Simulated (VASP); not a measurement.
```
TiO2
1.0
    4.59471     0.00000     0.00000
    0.00000     4.59471     0.00000
    0.00000     0.00000     2.94372
Ti O
2 4
Direct
  0.00000   0.00000   0.00000
  0.50000   0.50000   0.50000
  0.30427   0.30427   0.00000
  0.80427   0.19573   0.50000
  0.19573   0.80427   0.50000
  0.69573   0.69573   0.00000
```

The numbers are results of PBEsol GGA, VASP's PBE PAW potentials (set 64) (plane waves; VASP 6.6.1), not measurements. Numerical set-up: 600 eV cut-off, 8×8×10 Γ-centred mesh, Gaussian smearing of 0.050 eV, potentials Ti_sv O.

Each row applies one change to this cell, which was relaxed at other settings and keeps the small stress of the first row; at a fixed cut-off the stress holds a Pulay part, so it need not integrate to ΔE exactly. Stress is in GPa, positive when the cell is compressed; gaps are those on the k-mesh, and 0.00 means metallic.

```tsv
change	ΔE (meV/atom)	σxx	σyy	σzz	largest shear component, with its sign (GPa)	largest force (eV/Å)	gap (eV)
none	0.0	-0.35	-0.35	-0.52	0.00	0.015	1.83
biaxial strain of +0.5 % in the xy plane with the ions relaxed	0.7	-2.60	-2.60	-2.03	0.00	0.003	1.83
biaxial strain of -0.5 % in the xy plane with the ions relaxed	0.9	2.11	2.11	1.16	0.00	0.001	1.83
biaxial strain of +1.0 % in the xy plane with the ions relaxed	2.8	-4.72	-4.72	-3.49	0.00	0.001	1.84
biaxial strain of -1.0 % in the xy plane with the ions relaxed	3.3	4.69	4.69	2.91	0.00	0.004	1.84
biaxial strain of +1.5 % in the xy plane with the ions relaxed	6.2	-6.71	-6.71	-4.86	0.00	0.000	1.84
biaxial strain of -1.5 % in the xy plane with the ions relaxed	7.5	7.43	7.43	4.77	0.00	0.000	1.85
biaxial strain of +2.0 % in the xy plane with the ions relaxed	11.0	-8.56	-8.56	-6.14	0.00	0.000	1.85
biaxial strain of -2.0 % in the xy plane with the ions relaxed	13.4	10.33	10.33	6.74	0.00	0.000	1.86
biaxial strain of +2.5 % in the xy plane with the ions relaxed	16.9	-10.27	-10.27	-7.34	0.00	0.000	1.87
biaxial strain of -2.5 % in the xy plane with the ions relaxed	21.2	13.38	13.38	8.82	0.00	0.000	1.87
biaxial strain of +3.0 % in the xy plane with the ions relaxed	24.0	-11.84	-11.84	-8.47	0.00	0.000	1.88
biaxial strain of -3.0 % in the xy plane with the ions relaxed	30.9	16.59	16.59	11.02	0.00	0.000	1.89
```

Failed runs are left out, and for metals the shear rows, which the mesh's noise covers.

The compound is TiO2 in the rutile structure. In the strained cells c is held fixed and the ions relax only within rutile's P4₂/mnm symmetry; distortions that lower it, such as the polar one that tension favours, were not tried.
